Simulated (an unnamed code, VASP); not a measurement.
# WSeS in two plane-wave programs

One calculation is typed for both programs; each brings its own data sets. How far apart do they land? The cell is taken from a series of runs on this material, whose earlier steps may have relaxed, scaled, displaced or heated it; both programs get it as it stands. Other levels of theory on this material are compared in a session of their own.

Program: the unnamed code. Level of theory: plane waves, with VASP 6.6.1 beside it; LDA, spin-orbit coupling. Results are calculated unless marked as measured.

### 1. The starting structure

The cell holds 3 atoms: 1 W, 1 S and 1 Se. Cell: a = 3.185 Å, b = 3.185 Å, c = 29.700 Å, α = 90.0°, β = 90.0°, γ = 120.0°. Vacuum lies along c.

### 2. VASP: single point, LDA, spin-orbit coupling

With cell and atoms fixed, the geometry can't cause a difference; cores, projectors, grids and the points listed under the comparison can.

Lines of VASP's logs that name or quote its potential files are left out.

File INCAR:

```
SYSTEM = WSeS
PREC = Accurate
ENCUT = 520
EDIFF = 1E-06
NELM = 200
ISMEAR = 0
SIGMA = 0.01
LREAL = .FALSE.
ALGO = Normal
GGA = PW92
LNONCOLLINEAR = .TRUE.
MAGMOM = 0 0 0 0 0 0 0 0 0
NBANDS = 30
GGA_COMPAT = .FALSE.
LASPH = .TRUE.
LSORBIT = .TRUE.
LMAXMIX = 4
LORBIT = 11
LWAVE = .FALSE.
LCHARG = .FALSE.
ISIF = 2
LDIPOL = .TRUE.
IDIPOL = 3
DIPOL = 0.5 0.5 0.501
LVHAR = .TRUE.
EFERMI = MIDGAP
NELMDL = -8
KPAR = 2
```

File POSCAR:

```
WSeS
1.0
    3.1853941413      0.0000000000      0.0000000000
   -1.5926970707      2.7586322474      0.0000000000
    0.0000000000      0.0000000000     29.7000000000
W S Se
1 1 1
Direct
    0.3333333333      0.6666666667      0.5028869934
    0.6666666666      0.3333333334      0.5543018499
    0.6666666666      0.3333333334      0.4456981501
```

File KPOINTS:

```
Automatic mesh
0
Gamma
9 9 1
0 0 0
```

The projector-augmented-wave data sets are W, S and Se (LDA family, release 64).

On the command line:

```
mpirun -np 2 vasp_ncl
```

Numbers of over 12 decimals in the logs are rounded to 6 here.

The log of the run:

```text
[banner, memory and clock lines left out]
running    2 mpi-ranks, on    1 nodes
 distrk:  each k-point on    1 cores,    2 groups
 distr:  one band on    1 cores,    1 groups

 POSCAR found type information on POSCAR W S Se
 POSCAR found :  3 types and       3 ions
|                                                                             |
|               ----> ADVICE to this user running VASP <----                  |
|                                                                             |
|     You enforced a specific xc type in the INCAR file but a different       |
|     [... a line on the potential file left out ...]
|     I HOPE YOU KNOW WHAT YOU ARE DOING!                                     |
|                                                                             |

 LDA part: xc-table for (Slater(with rela. corr.)+PW92), standard interpolation
 POSCAR, INCAR and KPOINTS ok, starting setup
 FFT: planning ... GRIDC
 FFT: planning ... GRID_SOFT
 FFT: planning ... GRID
 WAVECAR not read
 entering main loop
       N       E                     dE             d eps       ncg     rms          rms(c)
DAV:   1     0.141772610969E+03    0.14177E+03   -0.56103E+03  1172   0.851E+02
DAV:   2    -0.448289521048E+01   -0.14626E+03   -0.13552E+03  1836   0.168E+02
DAV:   3    -0.259809141709E+02   -0.21498E+02   -0.21336E+02  1560   0.752E+01
DAV:   4    -0.265525161446E+02   -0.57160E+00   -0.56860E+00  1572   0.154E+01
DAV:   5    -0.265646855328E+02   -0.12169E-01   -0.12161E-01  1458   0.217E+00
DAV:   6    -0.265651776712E+02   -0.49214E-03   -0.49209E-03  1596   0.449E-01
DAV:   7    -0.265651964539E+02   -0.18783E-04   -0.18782E-04  1498   0.813E-02
DAV:   8    -0.265651974953E+02   -0.10414E-05   -0.10413E-05  1494   0.188E-02    0.264E+01
DAV:   9    -0.255936358705E+02    0.97156E+00   -0.22500E+00  1638   0.113E+01    0.111E+01
DAV:  10    -0.254459455045E+02    0.14769E+00   -0.10373E+00  1442   0.783E+00    0.573E+00
DAV:  11    -0.253800598952E+02    0.65886E-01   -0.14474E-01  1430   0.336E+00    0.117E+00
DAV:  12    -0.253773485565E+02    0.27113E-02   -0.29104E-02  1480   0.116E+00    0.529E-01
DAV:  13    -0.253755878819E+02    0.17607E-02   -0.51116E-03  1466   0.506E-01    0.190E-01
DAV:  14    -0.253755832169E+02    0.46650E-05   -0.12317E-03  1442   0.222E-01    0.123E-01
[...]
DAV:  20    -0.253764602963E+02   -0.40367E-04   -0.25967E-06  1442   0.806E-03    0.111E-02
DAV:  21    -0.253765164500E+02   -0.56154E-04   -0.25307E-06  1290   0.577E-03    0.258E-03
DAV:  22    -0.253765405791E+02   -0.24129E-04   -0.71502E-07  1282   0.336E-03    0.287E-03
DAV:  23    -0.253765562356E+02   -0.15657E-04   -0.26016E-07  1128   0.191E-03    0.145E-03
DAV:  24    -0.253765640444E+02   -0.78088E-05   -0.34581E-07  1178   0.169E-03    0.142E-03
DAV:  25    -0.253765664356E+02   -0.23913E-05   -0.84630E-08  1094   0.975E-04    0.976E-04
DAV:  26    -0.253765716551E+02   -0.52194E-05   -0.16646E-07  1028   0.135E-03    0.455E-04
DAV:  27    -0.253765726508E+02   -0.99579E-06   -0.17958E-08   940   0.622E-04
   1 F= -.25376573E+02 E0= -.25376573E+02  d E =0.000000E+00  mag=    -0.0000    -0.0000     0.0000
```

Parts of OUTCAR (step 2):

```text
ion  position               nearest neighbor table
   1  0.333  0.667  0.503-   2 2.39   2 2.39   2 2.39   3 2.50   3 2.50   3 2.50
   2  0.667  0.333  0.554-   1 2.39   1 2.39   1 2.39
   3  0.667  0.333  0.446-   1 2.50   1 2.50   1 2.50

  LATTYP: Found a hexagonal cell.
 ALAT       =     3.1853941413
 C/A-ratio  =     9.3238069396

 Subroutine GETGRP returns: Found  6 space group operations
 (whereof  6 operations were pure point group operations)

The static configuration has the point symmetry C_3v.

 Found     19 irreducible k-points:

   k-points           NKPTS =     19   k-points in BZ     NKDIM =     19   number of bands    NBANDS=     30

   dimension x,y,z NGX =    24 NGY =   24 NGZ =  224
   dimension x,y,z NGXF=    48 NGYF=   48 NGZF=  448

   ENCUT  =  520.0 eV  38.22 Ry    6.18 a.u.   5.92  5.92 55.22*2*pi/ulx,y,z

   NELECT =      18.0000    total number of electrons

 k-points in reciprocal lattice and weights: Automatic mesh
   0.00000000  0.00000000  0.00000000       0.012
   0.11111111  0.00000000  0.00000000       0.037
  -0.11111111  0.00000000  0.00000000       0.037
   0.22222222  0.00000000  0.00000000       0.037
  -0.22222222  0.00000000  0.00000000       0.037
   0.33333333  0.00000000  0.00000000       0.037
  -0.33333333  0.00000000  0.00000000       0.037
   0.44444444  0.00000000  0.00000000       0.037
  -0.44444444  0.00000000  0.00000000       0.037
[...]
-0.33333333 -0.22222222  0.00000000       0.074
   0.33333333  0.33333333  0.00000000       0.025

 dipolmoment           0.000000      0.000000      0.033509 electrons x Angstroem

 average (electrostatic) potential at core
       1 -49.0908       2 -95.0626       3 -67.5323

 E-fermi :  -2.2761

 k-point     1 :       0.0000    0.0000    0.0000
  band No.  band energies     occupation
    ...
     14      -4.6470      1.00000
     15      -4.3748      1.00000
     16      -4.3748      1.00000
     17      -3.4153      1.00000
     18      -3.4153      1.00000
     19      -0.2632      0.00000
     20      -0.2632      0.00000
     21      -0.1477      0.00000
     22      -0.1477      0.00000
     23       0.0981      0.00000
    ...

 k-point     2 :       0.1111    0.0000    0.0000
  band No.  band energies     occupation
    ...
     14      -4.7973      1.00000
     15      -4.5259      1.00000
     16      -4.4321      1.00000
     17      -3.5228      1.00000
     18      -3.4670      1.00000
     19      -0.6587      0.00000
     20      -0.6241      0.00000
     21      -0.4125      0.00000
     22      -0.3159      0.00000
     23      -0.1686      0.00000
    ...

 k-point     3 :      -0.1111    0.0000    0.0000
  band No.  band energies     occupation
    ...
     14      -4.7973      1.00000
     15      -4.5259      1.00000
     16      -4.4321      1.00000
     17      -3.5228      1.00000
     18      -3.4670      1.00000
     19      -0.6587      0.00000
     20      -0.6241      0.00000
     21      -0.4125      0.00000
     22      -0.3159      0.00000
     23      -0.1686      0.00000
    ...

  Total       -0.0876027     -0.0876027     -0.0312136      0.0000000     -0.0000000      0.0000000
  in kB       -0.5377927     -0.5377927     -0.1916200      0.0000000     -0.0000000      0.0000000
  external PRESSURE =      -0.4224018 kB  Pullay stress =       0.0000000 kB

  energy-cutoff  :      520.00
  volume of cell :      260.98
      direct lattice vectors                 reciprocal lattice vectors
     3.185394141  0.000000000  0.000000000     0.313932894  0.181249241  0.000000000
    -1.592697071  2.758632247  0.000000000     0.000000000  0.362498481  0.000000000
     0.000000000  0.000000000 29.700000000     0.000000000  0.000000000  0.033670034

 POSITION                                       TOTAL-FORCE (eV/Angst)
 -----------------------------------------------------------------------------------
     -0.00000      1.83909     14.93574         0.000000     -0.000000      0.039226
      1.59270      0.91954     16.46276        -0.000000      0.000000     -0.024702
      1.59270      0.91954     13.23724        -0.000000     -0.000000     -0.014524
 -----------------------------------------------------------------------------------
    total drift:                                0.000000     -0.000000     -0.000290

  FREE ENERGIE OF THE ION-ELECTRON SYSTEM (eV)
  ---------------------------------------------------
  free  energy   TOTEN  =       -25.3765726508 eV

  energy  without entropy=      -25.3765726508  energy(sigma->0) =      -25.37657265

 vacuum level on the upper side and lower side of the slab         2.729         2.039

 Spin-Orbit-Coupling matrix elements
 Ion:    1  E_soc:     -0.3278371
 Ion:    2  E_soc:     -0.0031656
 Ion:    3  E_soc:     -0.0452612

 total charge
# of ion       s       p       d       tot
------------------------------------------
    1        0.562   0.700   4.304   5.565
    2        1.355   2.361   0.000   3.716
    3        1.481   2.376   0.075   3.932
--------------------------------------------------
tot          3.398   5.437   4.379  13.213

 magnetization (x)
# of ion       s       p       d       tot
------------------------------------------
    1        0.000   0.000   0.000   0.000
    2        0.000  -0.000   0.000  -0.000
    3       -0.000   0.000   0.000   0.000
--------------------------------------------------
tot         -0.000  -0.000   0.000  -0.000

 magnetization (y)
# of ion       s       p       d       tot
------------------------------------------
    1        0.000   0.000   0.000   0.000
    2        0.000   0.000   0.000   0.000
    3        0.000   0.000   0.000   0.000
--------------------------------------------------
tot          0.000   0.000   0.000   0.000

 magnetization (z)
# of ion       s       p       d       tot
------------------------------------------
    1        0.000   0.000   0.000   0.000
    2        0.000  -0.000   0.000  -0.000
    3       -0.000  -0.000  -0.000  -0.000
--------------------------------------------------
tot          0.000  -0.000  -0.000  -0.000

[... 3 further parts left out ...]
```

(Part 1 of 2 ends here.)

[Lines on the potential files, build, host, timing and source positions are cut from VASP's logs without a mark.]

[Logs are printed without paths, hosts, clocks, repeated set-up lines and the standing remarks that a program may print on its own settings, such as how far it seeks lower states.]

[Hosts, paths, dates, database ids (printed as entryN), source tags and the programs' standing remarks are cut or masked in the printed files.]

[VASP runs that did not converge can be left out without a line of their own.]
